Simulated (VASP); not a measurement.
These are LDA (Ceperley-Alder, Perdew-Zunger), VASP's LDA PAW potentials (set 64) (plane waves; VASP) values and carry that method's errors.

VASP ran on this input.

File KPOINTS:
```
Automatic mesh
0
Gamma
9 9 9
0 0 0
```

INCAR:
```
SYSTEM = Cu3Pd
PREC = Accurate
ENCUT = 300
EDIFF = 1E-6
NELM = 100
ALGO = Normal
LREAL = .FALSE.
LASPH = .TRUE.
ISMEAR = -1
SIGMA = 0.136
LMAXMIX = 4
LWAVE = .FALSE.
LCHARG = .FALSE.
ISIF = 2
```

### POSCAR
```
Cu3Pd
1
    3.6910850000     0.0000000000     0.0000000000
    0.0000000000     3.6910850000     0.0000000000
    0.0000000000     0.0000000000     3.6531460000
Cu Pd
3 1
Direct
  0.0000000000   0.5000000000   0.5000000000
  0.5000000000   0.0000000000   0.5000000000
  0.5000000000   0.5000000000   0.0000000000
  0.0000000000   0.0000000000   0.0000000000
```

POTCAR, in this order: Cu Pd (LDA.64 set). Program: vasp_std.

Output of the run:

File OUTCAR:
```
 ion  position               nearest neighbor table
   1  0.000  0.500  0.500-   3 2.60   4 2.60   3 2.60   4 2.60   4 2.60   4 2.60   3 2.60   3 2.60
                             2 2.61   2 2.61   2 2.61   2 2.61
   2  0.500  0.000  0.500-   3 2.60   4 2.60   3 2.60   4 2.60   3 2.60   3 2.60   4 2.60   4 2.60
                             1 2.61   1 2.61   1 2.61   1 2.61
   3  0.500  0.500  0.000-   1 2.60   2 2.60   1 2.60   2 2.60   2 2.60   2 2.60   1 2.60   1 2.60
                             4 2.61   4 2.61   4 2.61   4 2.61
   4  0.000  0.000  0.000-   1 2.60   2 2.60   1 2.60   2 2.60   1 2.60   1 2.60   2 2.60   2 2.60
                             3 2.61   3 2.61   3 2.61   3 2.61
  LATTYP: Found a simple tetragonal cell.
 ALAT       =     3.6910850000
 C/A-ratio  =     0.9897214505
 Subroutine PRICEL returns:
 Original cell was already a primitive cell.
 Subroutine GETGRP returns: Found 16 space group operations
The static configuration has the point symmetry D_4h.
The dynamic configuration has the point symmetry D_4h.
 Subroutine INISYM returns: Found 16 space group operations
 Subroutine IBZKPT returns following result:
 Found     75 irreducible k-points:

 Following reciprocal coordinates:
            Coordinates               Weight
  0.000000  0.000000  0.000000      1.000000
  0.111111  0.000000  0.000000      4.000000
  0.222222  0.000000  0.000000      4.000000
  0.333333  0.000000  0.000000      4.000000
  0.444444  0.000000  0.000000      4.000000
  0.111111  0.111111  0.000000      4.000000
  0.222222  0.111111  0.000000      8.000000
  0.333333  0.111111  0.000000      8.000000
  0.444444  0.111111  0.000000      8.000000
  0.222222  0.222222  0.000000      4.000000
  0.333333  0.222222  0.000000      8.000000
  0.444444  0.222222  0.000000      8.000000
  0.333333  0.333333  0.000000      4.000000
  0.444444  0.333333  0.000000      8.000000
  0.444444  0.444444  0.000000      4.000000
  0.000000  0.000000  0.111111      2.000000
  0.111111  0.000000  0.111111      8.000000
...
```

File OSZICAR:
```
       N       E                     dE             d eps       ncg     rms          rms(c)
DAV:   1     0.277969963878E+03    0.27797E+03   -0.13645E+04  3886   0.178E+03
DAV:   2     0.192324248720E+00   -0.27778E+03   -0.27194E+03  3756   0.375E+02
DAV:   3    -0.237807621329E+02   -0.23973E+02   -0.23029E+02  4848   0.143E+02
DAV:   4    -0.245214943368E+02   -0.74073E+00   -0.73704E+00  5273   0.271E+01
DAV:   5    -0.245325138422E+02   -0.11020E-01   -0.11009E-01  5613   0.291E+00    0.180E+01
DAV:   6    -0.248994854017E+02   -0.36697E+00   -0.58980E+01  4356   0.194E+02    0.136E+01
DAV:   7    -0.211168623345E+02    0.37826E+01   -0.25886E+01  4767   0.105E+02    0.313E+00
DAV:   8    -0.210119466603E+02    0.10492E+00   -0.11859E+00  4557   0.121E+01    0.173E+00
DAV:   9    -0.209961880833E+02    0.15759E-01   -0.16331E-01  4961   0.661E+00    0.713E-01
DAV:  10    -0.209922296405E+02    0.39584E-02   -0.25275E-02  4785   0.571E+00    0.480E-01
DAV:  11    -0.209893850241E+02    0.28446E-02   -0.12360E-02  4907   0.169E+00    0.179E-01
DAV:  12    -0.209892303359E+02    0.15469E-03   -0.31031E-03  5068   0.143E+00    0.795E-02
DAV:  13    -0.209891600767E+02    0.70259E-04   -0.44176E-04  4925   0.539E-01    0.185E-02
DAV:  14    -0.209891588155E+02    0.12612E-05   -0.34937E-05  5545   0.111E-01    0.511E-03
DAV:  15    -0.209891589592E+02   -0.14371E-06   -0.53136E-06  3644   0.334E-02
   1 F= -.20989159E+02 E0= -.20943973E+02  d E =-.903729E-01
```

### OUTCAR
```
------------------------ aborting loop because EDIFF is reached ----------------------------------------
  FORCE on cell =-STRESS in cart. coord.  units (eV):
  Direction    XX          YY          ZZ          XY          YZ          ZX
  --------------------------------------------------------------------------------------
  Total       -3.3025290     -3.3025290     -3.1247476      0.0000000      0.0000000      0.0000000
  in kB     -106.3119541   -106.3119541   -100.5889790      0.0000000      0.0000000      0.0000000
  external PRESSURE =    -104.4042957 kB  Pullay stress =       0.0000000 kB
  volume of cell :       49.77
      direct lattice vectors                 reciprocal lattice vectors
     3.691085000  0.000000000  0.000000000     0.270923048  0.000000000  0.000000000
     0.000000000  3.691085000  0.000000000     0.000000000  0.270923048  0.000000000
     0.000000000  0.000000000  3.653146000     0.000000000  0.000000000  0.273736664
 POSITION                                       TOTAL-FORCE (eV/Angst)
 -----------------------------------------------------------------------------------
      0.00000      1.84554      1.82657         0.000000      0.000000      0.000000
      1.84554      0.00000      1.82657         0.000000      0.000000      0.000000
      1.84554      1.84554      0.00000         0.000000      0.000000      0.000000
      0.00000      0.00000      0.00000         0.000000      0.000000      0.000000
 -----------------------------------------------------------------------------------
    total drift:                                0.000000     -0.000000     -0.000000
  FREE ENERGIE OF THE ION-ELECTRON SYSTEM (eV)
  ---------------------------------------------------
  free  energy   TOTEN  =       -20.9891589592 eV

  energy  without entropy=      -20.8987860487  energy(sigma->0) =      -20.94397250
```
(Selected blocks of OUTCAR.)

**OUTCAR**
```
 val. band max:        7.9485223093   @ k =   0.3333   0.2222   0.0000

 cond. band min:       7.9830565243   @ k =   0.4444   0.3333   0.3333


 Fermi energy:         7.9735798870

 k-point     1 :       0.0000    0.0000    0.0000
  band No.  band energies     occupation
      1      -0.7066      2.00000
      2       2.7720      2.00000
      3       2.7778      2.00000
      4       3.4978      2.00000
      5       3.5021      2.00000
      6       3.5021      2.00000
      7       3.6218      2.00000
      8       5.2095      2.00000
      9       5.2095      2.00000
     10       5.2660      2.00000
     11       6.1042      2.00000
     12       6.1539      2.00000
     13       6.6121      1.99991
     14       6.7181      1.99980
     15       6.7357      1.99978
     16       6.7357      1.99978
     17       7.1075      1.99657
     18       7.1179      1.99630
     19       7.5108      1.93559
     20       7.5576      1.91030
     21       7.5576      1.91030
     22       9.9823      0.00000
     23       9.9823      0.00000
     24      10.1948      0.00000
     25      16.2410      0.00000

 k-point     2 :       0.1111    0.0000    0.0000
  band No.  band energies     occupation
      1      -0.5567      2.00000
      2       2.8337      2.00000
      3       2.8485      2.00000
      4       3.5452      2.00000
      5       3.5496      2.00000
      6       3.5560      2.00000
      7       3.6661      2.00000
      8       5.1592      2.00000
      9       5.2488      2.00000
     10       5.3033      2.00000
     11       6.0703      2.00000
     12       6.1610      2.00000
     13       6.5588      1.99994
     14       6.5717      1.99993
     15       6.5791      1.99993
     16       6.7359      1.99978
     17       7.0275      1.99810
     18       7.0700      1.99740
     19       7.2548      1.98992
     20       7.3064      1.98530
     21       7.5544      1.91229
     22       9.2486      0.00017
     23      10.4500      0.00000
...
```

At this cut-off the stress carries a Pulay error, which pulls relaxed volumes low.

The structure comes from a measured Cu3Pd entry of the Crystallography Open Database, whose conditions weren't checked. Its cell was rescaled slightly before the run, so the stress isn't that at the measured volume. The cell was not relaxed at this level. The electron count is odd and the run is not spin-polarised, which forces a metal.
